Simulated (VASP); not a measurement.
All values below come from PBEsol GGA, VASP's PBE PAW potentials (set 64) (plane waves; VASP 6.6.1).

Input for VASP

### POSCAR
```
MnTlF3
1
    2.9952900000    -2.9950950000     0.0000000000
    2.9952900000     2.9950950000     0.0000000000
   -0.0018550000     0.0000000000     4.2336900000
Mn Tl F
1 1 3
Direct
  0.5027410000   0.4883340000   0.4990660000
  0.9934790000   1.0120710000   0.9927690000
  1.0043260000   0.5020910000   0.4913830000
  0.4985770000   1.0006740000   0.4789780000
  0.4905470000   0.4865010000   0.9770830000
```

File KPOINTS:
```
Automatic mesh
0
Gamma
4 4 4
0 0 0
```

**INCAR**
```
SYSTEM  =  MnTlF3
PREC  =  Accurate; ENCUT  =  400; LREAL  =  .FALSE.
LASPH  =  .TRUE.
EDIFF  =  1E-6; NELM  =  100; ALGO  =  Normal
LMAXMIX  =  4
ISMEAR  =  -1; SIGMA  =  0.01
GGA  =  PS
ISPIN  =  2
ISIF  =  2
LWAVE  =  .FALSE.; LCHARG  =  .FALSE.; LORBIT  =  11
```

POTCAR, in this order: Mn_pv Tl_d F (PBE.64 set). Program: vasp_std. The INCAR's line for the spin-polarised start is left out here.

At this cut-off the stress carries a Pulay error, which pulls relaxed volumes low. The run has a spin-polarised start. With one Mn per cell, the order is ferromagnetic. Other spin orders were not tried in this run.

### Question
What does the run give for the energy per atom (σ→0), cell moment, pressure, largest force?

### Answer

```
Property                        Value
---------------------  --------------
energy per atom (σ→0)  -5.695 eV/atom
cell moment                   5.00 μB
pressure                    -7.85 GPa
largest force              0.590 eV/Å
```

### OSZICAR
```
...
DAV:   9    -0.284722865596E+02    0.25764E-01   -0.11571E-01  4754   0.287E+00    0.657E-01
DAV:  10    -0.284729012893E+02   -0.61473E-03   -0.33810E-02  4540   0.154E+00    0.308E-01
DAV:  11    -0.284734889696E+02   -0.58768E-03   -0.14722E-03  4566   0.286E-01    0.100E-01
DAV:  12    -0.284735941796E+02   -0.10521E-03   -0.11343E-04  4558   0.108E-01    0.430E-02
DAV:  13    -0.284736578536E+02   -0.63674E-04   -0.51141E-05  4428   0.488E-02    0.188E-02
DAV:  14    -0.284736644780E+02   -0.66244E-05   -0.78474E-06  4422   0.185E-02    0.521E-03
DAV:  15    -0.284736646970E+02   -0.21906E-06   -0.48972E-07  2634   0.515E-03
   1 F= -.28473665E+02 E0= -.28473665E+02  d E =-.761707E-13  mag=     5.0000
```

The structure comes from a computed database's MnTlF3 entry; how it stands against other phases isn't given here. The cell was not relaxed at this level, atoms are displaced from their ideal sites.
